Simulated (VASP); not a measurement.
# Rh in VASP: single point with PBE

Aim: the single point of Rh with PBE.

Everything below comes from runs of VASP 6.6.1. Logs are shortened: lines on timing, memory, paths and dates and some standing lists are left out, and cuts for length are marked.

### 1 The cell of the first run

The cell holds a slab with vacuum, 48 atoms: a = 10.757 Å, b = 8.067 Å, c = 18.587 Å, α = 90.00°, β = 90.00°, γ = 120.00°.

### 2 Single point, PBE

INCAR reads:

```
SYSTEM = Rh
PREC = Accurate
ENCUT = 520
EDIFF = 1E-6
ISMEAR = 1
SIGMA = 0.15
LREAL = Auto
LASPH = .TRUE.
NELM = 100
ALGO = Normal
ISIF = 2
LWAVE = .FALSE.
LCHARG = .TRUE.
GGA = PE
LVHAR = .TRUE.
NBANDS = 390
KPAR = 2
NCORE = 4
```

KPOINTS reads:

```
regular mesh
0
G
  2 3 1
  0 0 0
```

POSCAR reads:

```
Rh
1.0
   10.7565083554      0.0000000000      0.0000000000
   -4.0336906333      6.9865571189      0.0000000000
    0.0000000000      0.0000000000     18.5869892212
Rh
48
Direct
    0.0038293180      0.6673623562      0.3222449464
    0.3330683993      0.8831385692      0.4411804706
    0.1700179755      0.7832122272      0.5588847917
    0.0019691691      0.6621536648      0.6782572362
    0.0004758654      0.3393775830      0.3217844114
    0.3319523105      0.5541251073      0.4394642369
    0.1674690587      0.4460024847      0.5599382632
    0.0003269031      0.3330948214      0.6770285457
    0.2524191868      0.6701961147      0.3250187206
    0.5808991435      0.8821110794      0.4431142502
    0.4180883756      0.7773989471      0.5595052087
    0.2492996253      0.6697632776      0.6763800924
    0.9995193358      0.0003530456      0.3236945110
    0.3288805343      0.2192380381      0.4422705967
    0.1650401047      0.1039338324      0.5612649565
    0.0052566806      0.0031277480      0.6774028790
    0.2540047057      0.3365562154      0.3228918214
    0.5812790799      0.5562732280      0.4390771840
    0.4196403812      0.4413016953      0.5589228036
    0.2453964582      0.3285620189      0.6814865836
    0.4975197227      0.6642478585      0.3230323047
    0.8288026873      0.8815320022      0.4419323255
    0.6662966464      0.7725429261      0.5590204062
    0.5012320789      0.6714250533      0.6771618644
    0.2592410421      0.0087048939      0.3210378047
    0.5837265924      0.2205589236      0.4441781616
    0.4161116191      0.1110270941      0.5612208617
    0.2508308611      0.0028729603      0.6763581454
    0.5002545933      0.3341672491      0.3212802565
    0.8265361837      0.5546753565      0.4417415805
    0.6656895568      0.4423473165      0.5602799958
    0.4965371619      0.3339288320      0.6796597769
    0.7508691264      0.6648003192      0.3208708590
    0.0810161707      0.8868870425      0.4432906912
    0.9204293812      0.7768641474      0.5570766470
    0.7488635988      0.6691313969      0.6754685703
    0.4964580708      0.9973875762      0.3242677100
    0.8352129011      0.2235606884      0.4408427748
    0.6647936885      0.1110061881      0.5568569028
    0.4974594685      0.9969267195      0.6745217606
    0.7483542782      0.3334654282      0.3213275744
    0.0824703806      0.5513494261      0.4407806374
    0.9200260462      0.4420883063      0.5579447806
    0.7494422839      0.3358057216      0.6779413898
    0.7475078358      0.9987850144      0.3229326263
    0.0827991917      0.2257539647      0.4409815586
    0.9164001691      0.1041826371      0.5577807886
    0.7483817189      0.9950933908      0.6775376426
```

Potentials or basis: VASP PAW PBE potentials, release 64 (Rh_pv).

Launch:

```
$ cat potpaw_PBE.64/Rh_pv/POTCAR > POTCAR
$ mpirun -np 8 vasp_std > vasp.out
```

OUTCAR:

```text
SYSTEM = Rh
   PREC = Accurate
   ENCUT = 520
   EDIFF = 1E-6
   ISMEAR = 1
   LREAL = Auto
   LASPH = .TRUE.
   NELM = 100
   ISIF = 2
   GGA = PE

 ion  position               nearest neighbor table
   1  0.004  0.667  0.322-   5 2.63   9 2.66  42 2.69  13 2.71  33 2.71  41 2.72  34 2.72  25 2.75
                            30 2.77
   2  0.333  0.883  0.441-   9 2.62   6 2.65  37 2.65   3 2.66  10 2.67  11 2.68  42 2.69  26 2.71
                            34 2.73  25 2.73  14 2.73  27 2.74
   3  0.170  0.783  0.559-  15 2.61  27 2.65  34 2.65  35 2.66   2 2.66  12 2.67  28 2.67  11 2.69
                             7 2.71   4 2.72  43 2.72  42 2.73
   4  0.002  0.662  0.678-  12 2.63   8 2.65  44 2.68  28 2.71  43 2.71   3 2.72  16 2.73  35 2.74
                            36 2.75
   5  0.000  0.339  0.322-   1 2.63  42 2.66  41 2.69   9 2.69  38 2.70  46 2.71  13 2.73  45 2.73
                            17 2.74
   6  0.332  0.554  0.439-   9 2.63  17 2.65   2 2.65  21 2.66  10 2.66  46 2.66  42 2.67  18 2.67
                            14 2.69   7 2.71  11 2.72  19 2.74
   7  0.167  0.446  0.560-  43 2.65  12 2.67   8 2.68  11 2.68  42 2.69  46 2.69   3 2.71   6 2.71
                            47 2.73  19 2.73  20 2.74  15 2.75
   8  0.000  0.333  0.677-   4 2.65  20 2.66   7 2.68  43 2.68  16 2.69  12 2.70  44 2.71  48 2.72
                            47 2.73
   9  0.252  0.670  0.325-   2 2.62  37 2.63   6 2.63  21 2.66   1 2.66  42 2.67   5 2.69  25 2.70
[... 65 lines left out ...]
  42  0.082  0.551  0.441-  46 2.63  43 2.65  38 2.65   5 2.66   9 2.67   6 2.67   2 2.69   1 2.69
                             7 2.69  34 2.72   3 2.73  30 2.77
  43  0.920  0.442  0.558-   7 2.65  42 2.65  38 2.66   8 2.68  35 2.70  47 2.71  39 2.71   4 2.71
                             3 2.72  30 2.72  31 2.74  44 2.74
  44  0.749  0.336  0.678-  31 2.67   4 2.68  36 2.69   8 2.71  32 2.71  40 2.72  43 2.74  48 2.74
                            39 2.74
  45  0.748  0.999  0.323-  21 2.69  37 2.69  41 2.70  38 2.70  13 2.70  33 2.71  22 2.72  10 2.72
                             5 2.73
  46  0.083  0.226  0.441-  42 2.63  38 2.65   6 2.66  47 2.67  14 2.67  13 2.69   7 2.69   5 2.71
                            17 2.71  34 2.72  22 2.75  15 2.76
  47  0.916  0.104  0.558-  22 2.66  35 2.66  46 2.67  15 2.68  23 2.68  38 2.69  16 2.70  43 2.71
                            48 2.72   7 2.73   8 2.73  39 2.73
  48  0.748  0.995  0.678-  36 2.63  24 2.64  23 2.70  40 2.71   8 2.72  47 2.72  16 2.73  44 2.74
                            39 2.75

  Warning from LATTYP: Monoclinic adjustment (A1->A3, A2->A1, A3->A2)!
  Warning from LATTYP: Got some problem with cell dimensions!
  Tried to take original basis but could not verify dimensions!
  LATTYP: Found a simple monoclinic cell.
 ALAT       =     8.0673812666
 B/A-ratio  =     2.3039681164
 C/A-ratio  =     1.2018504251
 COS(beta)  =    -0.2773500981

  Lattice vectors:

 A1 = (  -4.0336906333,   6.9865571189,   0.0000000000)
 A2 = (   0.0000000000,   0.0000000000, -18.5869892212)
 A3 = (  -6.7228177221,  -6.9865571189,   0.0000000000)

Analysis of symmetry for initial positions (statically):
=====================================================================
 Subroutine PRICEL returns:
 Original cell was already a primitive cell.

 Routine SETGRP: Setting up the symmetry group for a
 simple monoclinic supercell.

 Subroutine GETGRP returns: Found  1 space group operations
 (whereof  1 operations were pure point group operations)
 out of a pool of  4 trial point group operations.

The static configuration has the point symmetry C_1 .

Analysis of symmetry for dynamics (positions and initial velocities):
=====================================================================
 Subroutine PRICEL returns:
 Original cell was already a primitive cell.

 Routine SETGRP: Setting up the symmetry group for a
 simple monoclinic supercell.

 Subroutine GETGRP returns: Found  1 space group operations
 (whereof  1 operations were pure point group operations)
 out of a pool of  4 trial point group operations.

The dynamic configuration has the point symmetry C_1 .

 Subroutine INISYM returns: Found  1 space group operations
 (whereof  1 operations are pure point group operations),
 and found     1 'primitive' translations

----------------------------------------------------------------------------------------

                                     Primitive cell

  volume of cell :    1396.8301

  direct lattice vectors                    reciprocal lattice vectors
    10.756508355  0.000000000  0.000000000     0.092966971  0.053674506  0.000000000
    -4.033690633  6.986557119  0.000000000     0.000000000  0.143132015  0.000000000
[... 111 lines left out ...]
 Grid dimensions read from file:
 generate k-points for:    2    3    1

 Generating k-lattice:

  Cartesian coordinates                     Fractional coordinates (reciprocal lattice)
     0.046483485  0.026837253  0.000000000     0.500000000 -0.000000000  0.000000000
     0.000000000  0.047710672  0.000000000     0.000000000  0.333333333  0.000000000
     0.000000000  0.000000000  0.053801075     0.000000000  0.000000000  1.000000000

  Length of vectors
     0.053674506  0.047710672  0.053801075

  Shift w.r.t. Gamma in fractional coordinates (k-lattice)
     0.000000000  0.000000000  0.000000000

 Subroutine IBZKPT returns following result:
 ===========================================

 Found      4 irreducible k-points:

 Following reciprocal coordinates:
            Coordinates               Weight
  0.000000  0.000000  0.000000      1.000000
  0.500000 -0.000000  0.000000      1.000000
  0.000000  0.333333  0.000000      2.000000
  0.500000  0.333333  0.000000      2.000000
   k-points           NKPTS =      4   k-points in BZ     NKDIM =      4   number of bands    NBANDS=    390
   number of dos      NEDOS =    301   number of ions     NIONS =     48
   total plane-waves  NPLWV = 672000
   dimension x,y,z NGX =    80 NGY =   60 NGZ =  140
   dimension x,y,z NGXF=   160 NGYF=  120 NGZF=  280
   ions per type =              48
   NGX,Y,Z   is equivalent  to a cutoff of  12.36, 12.36, 12.52 a.u.
   NGXF,Y,Z  is equivalent  to a cutoff of  24.73, 24.73, 25.04 a.u.
 SYSTEM =  Rh
   PREC   = accura    normal or accurate (medium, high low for compatibility)
   ISTART =      0    job   : 0-new  1-cont  2-samecut
   ICHARG =      2    charge: 1-file 2-atom 10-const
   ISPIN  =      1    spin polarized calculation?
   LNONCOLLINEAR =      F non collinear calculations
   LSORBIT =      F    spin-orbit coupling
   LASPH  =      T    aspherical Exc in radial PAW
   ENCUT  =  520.0 eV  38.22 Ry    6.18 a.u.  20.00 15.00 34.56*2*pi/ulx,y,z
   NELM   =    100;   NELMIN=  2; NELMDL= -5     # of ELM steps
   EDIFF  = 0.1E-05   stopping-criterion for ELM
   LREAL  =      T    real-space projection
   EDIFFG = 0.1E-04   stopping-criterion for IOM
   NSW    =      0    number of steps for IOM
   IBRION =     -1    ionic relax: 0-MD 1-quasi-New 2-CG
   NFREE  =      0    steps in history (QN), initial steepest desc. (CG)
   ISIF   =      2    stress and relaxation
   ISYM   =      2    0-nonsym 1-usesym 2-fastsym
   POTIM  = 0.5000    time-step for ionic-motion
   TEBEG  =    0.0;   TEEND  =   0.0 temperature during run
   PSTRESS=    0.0 pullay stress
   NELECT =     720.0000    total number of electrons
   NUPDOWN=      -1.0000    fix difference up-down
   EMIN   =  10.00;   EMAX   =-10.00  energy-range for DOS
   EFERMI =   0.00;   METHOD = LEGACY
   ISMEAR =     1;   SIGMA  =   0.15  broadening in eV -4-tet -1-fermi 0-gaus
   EFERMI_NEDOS =   21; number of points for ismear=-14 and -15
   IALGO  =     38    algorithm
   IMIX   =      4    mixing-type and parameters
     AMIX     =   0.40;   BMIX     =  1.00
     AMIX_MAG =   1.60;   BMIX_MAG =  1.00
  volume/ion in A,a.u.               =      29.10       196.38
  Fermi-wavevector in a.u.,A,eV,Ry     =   1.312616  2.480485 23.442316  1.722962
  Thomas-Fermi vector in A             =   2.442996
   LORBIT       =      0    0 simple, 1 ext, 2 COOP (PROOUT), +10 PAW based schemes
   GGA     = PE    functional components
   LHFCALC =     F    Hartree Fock is set to
   AEXX    =    0.0000 exact exchange contribution
   IVDW    =     0    specifies the selected vdW correction
   LEPSILON=     F    determine dielectric tensor
   LRPA    =     F    only Hartree local field effects (RPA)
 non-spin polarized calculation
 Methfessel and Paxton  Order N= 1 SIGMA  =   0.15
  energy-cutoff  :      520.00
  volume of cell :     1396.83
 maximum number of plane-waves:     37667
 NGX is ok and might be reduce to    80
   NGX = 39   NGY = 29   NGZ = 69

 number of electron     720.0000008 magnetization

 Free energy of the ion-electron system (eV)
  ---------------------------------------------------
  ext. energy  EPLUGINS =         0.00000000
  ---------------------------------------------------
  free energy    TOTEN  =      -328.22120509 eV

  energy without entropy =     -328.11333283  energy(sigma->0) =     -328.18524767

 E-fermi :   2.9405     XC(G=0):  -7.6383

 val. band max:        2.9386481875   @ k =   0.0000   0.3333   0.0000
 cond. band min:       2.9443269588   @ k =   0.0000   0.0000   0.0000
 fundamental gap:      0.0056787712
 Fermi energy:         2.9404817492

 k-point     1 :       0.0000    0.0000    0.0000
  band No.  band energies     occupation
      1     -44.2123      2.00000
      2     -44.1775      2.00000
      3     -44.1595      2.00000
      4     -44.1568      2.00000
      5     -44.1372      2.00000
      6     -44.1170      2.00000
[... 1489 lines left out ...]
    371       3.1511     -0.06322
    372       3.1775     -0.04799
 [bands above 372 left out]

------------------------ aborting loop because EDIFF is reached ----------------------------------------

  FORCE on cell =-STRESS in cart. coord.  units (eV):
  Direction    XX          YY          ZZ          XY          YZ          ZX
  --------------------------------------------------------------------------------------
  -------------------------------------------------------------------------------------
  Total       -7.1743065     -7.8515455     -7.4353446     -0.6853202     -1.0121029     -0.2260372
  in kB       -8.2289975     -9.0057970     -8.5284106     -0.7860687     -1.1608916     -0.2592668
  external PRESSURE =      -8.5877350 kB  Pullay stress =       0.0000000 kB

 VOLUME and BASIS-vectors are now :
 -----------------------------------------------------------------------------
  energy-cutoff  :      520.00
  volume of cell :     1396.83
      direct lattice vectors                 reciprocal lattice vectors
    10.756508355  0.000000000  0.000000000     0.092966971  0.053674506  0.000000000
    -4.033690633  6.986557119  0.000000000     0.000000000  0.143132015  0.000000000
     0.000000000  0.000000000 18.586989221     0.000000000  0.000000000  0.053801075

 POSITION                                       TOTAL-FORCE (eV/Angst)
 -----------------------------------------------------------------------------------
     -2.65074      4.66257      5.98956        -0.313936      0.196950      0.253035
      0.02035      6.17010      8.20022        -0.317928      0.578060      0.279637
     -1.33044      5.47196     10.38799         0.043146     -0.689416     -0.188605
     -2.64974      4.62617     12.60676        -0.397499      0.078077     -0.259801
     -1.36383      2.37108      5.98100         0.121699     -0.384519      0.181637
      1.33548      3.87143      8.16832         0.211498     -0.180893      0.707049
[... 40 lines left out ...]
      9.43703      0.72788     10.36747        -0.320366      0.398048      0.170133
      4.03608      6.95228     12.59338         0.027581      0.352960     -0.238435
 -----------------------------------------------------------------------------------
    total drift:                                0.008390     -0.006342      0.002619

  FREE ENERGIE OF THE ION-ELECTRON SYSTEM (eV)
  ---------------------------------------------------
  free  energy   TOTEN  =      -328.2212050870 eV

  energy  without entropy=     -328.1133328321  energy(sigma->0) =     -328.18524767
```

Run time: 12 min. Hardware: 8 MPI ranks of AMD EPYC 9R45 (Zen 5), shared host; peak memory 0.63 GiB.

What came out:

* Free energy: -328.2212 eV
* Largest force: 1.041 eV/Å
* Band gap on the k mesh: zero (band 360 reaches 2.95 eV, above the bottom of band 361 at 2.90 eV)

Forces on the atoms (eV/Å):
```
Rh  -0.314  0.197  0.253
Rh  -0.318  0.578  0.280
Rh   0.043 -0.689 -0.189
Rh  -0.397  0.078 -0.260
Rh   0.122 -0.385  0.182
Rh   0.211 -0.181  0.707
Rh   0.281 -0.175 -0.111
Rh  -0.175 -0.213 -0.101
Rh  -0.255 -0.143 -0.370
Rh  -0.012  0.506 -0.280
Rh  -0.158 -0.298 -0.226
Rh   0.280 -0.247  0.135
Rh   0.081  0.022  0.080
Rh   0.417 -0.041 -0.047
Rh  -0.209  0.874 -0.525
Rh  -0.510 -0.407 -0.017
Rh  -0.336 -0.376  0.029
Rh   0.170 -0.517  0.296
Rh  -0.743  0.140 -0.014
Rh   0.207  0.366 -0.483
Rh   0.261  0.332 -0.093
Rh   0.189  0.534 -0.305
Rh  -0.105  0.260 -0.037
Rh  -0.076 -0.327  0.033
Rh  -0.694 -0.410  0.370
Rh  -0.373 -0.075 -0.651
Rh   0.091  0.065 -0.638
Rh   0.038 -0.156  0.362
Rh   0.173  0.038  0.304
Rh   0.823 -0.200 -0.128
Rh   0.152  0.104 -0.071
Rh   0.302  0.074 -0.242
Rh  -0.063  0.203  0.229
Rh   0.238  0.138 -0.628
Rh  -0.460 -0.335  0.507
Rh   0.328 -0.145  0.216
Rh   0.464  0.295  0.006
Rh  -0.236 -0.336 -0.075
Rh   0.601 -0.015  0.390
Rh   0.268  0.262  0.439
Rh   0.107 -0.026  0.399
Rh  -0.260  0.376  0.220
Rh  -0.461  0.045  0.165
Rh   0.148 -0.161 -0.265
Rh   0.163  0.119  0.183
Rh   0.290 -0.502  0.038
Rh  -0.320  0.398  0.170
Rh   0.028  0.353 -0.238
```

Levels at points of the mesh, in eV from the Fermi level:
| k point | band 356 | band 357 | band 358 | band 359 | band 360 | band 361 | band 362 | band 363 | band 364 | band 365 |
| --- | --- | --- | --- | --- | --- | --- | --- | --- | --- | --- |
| (0.00, 0.00, 0.00) | -0.12 | -0.10 | -0.10 | -0.07 | -0.04 | -0.04 | -0.02 | 0.00 | 0.00 | 0.01 |
| (0.50, 0.00, 0.00) | -0.04 | -0.03 | -0.01 | 0.00 | 0.01 | 0.03 | 0.05 | 0.05 | 0.06 | 0.07 |
